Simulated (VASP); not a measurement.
```yaml
crystal:
  lattice:
    - [1.31788, -2.31759, 0.00000]
    - [1.31788, 2.31759, 0.00000]
    - [0.00000, 0.00000, 4.28143]
  atoms:
    - { symbol: Ru, position: [0.33333, 0.66667, 0.25000] }
    - { symbol: Ru, position: [0.69644, 0.36311, 0.75000] }
```

The base run (VASP): PBE GGA, plane waves, VASP's PBE PAW potentials (set 64). Settings: 400 eV cut-off, 14×14×8 Γ-centred mesh, first-order Methfessel-Paxton smearing of 0.10 eV, potentials Ru_pv.

The base run took about 60 core-seconds. The timings are rough (shared machines, no repeats); factors under 2 mean little.

Pressures at a finite cut-off, here 400 eV, hold a Pulay part, which wasn't tested here.

```tsv
setting	cost over the base run	electronic steps	pressure (GPa)
base run	reference	12	17.47
IVDW = 12	within a factor of 2	12	9.21
GGA = 91	within a factor of 2	12	19.49
IVDW = 11	within a factor of 2	12	8.92
AGGAC = 0.0, GGA = BO, LUSE_VDW = .TRUE., PARAM1 = 0.1833333333, PARAM2 = 0.22	within a factor of 2	11	18.74
GGA removed, LMIXTAU = .TRUE., METAGGA = TPSS	[?]	[?]	[?]
```

Question: What belongs in the gaps?

Answer: 
- GGA removed, LMIXTAU = .TRUE., METAGGA = TPSS, cost over the base run: about 6 times
- GGA removed, LMIXTAU = .TRUE., METAGGA = TPSS, electronic steps: 16
- GGA removed, LMIXTAU = .TRUE., METAGGA = TPSS, pressure (GPa): 14.87

Left out are runs that failed, have no time on record or changed the cell.

The compound is Ru in the hcp structure. The cell was not relaxed at this level, it is distorted from the ideal structure.
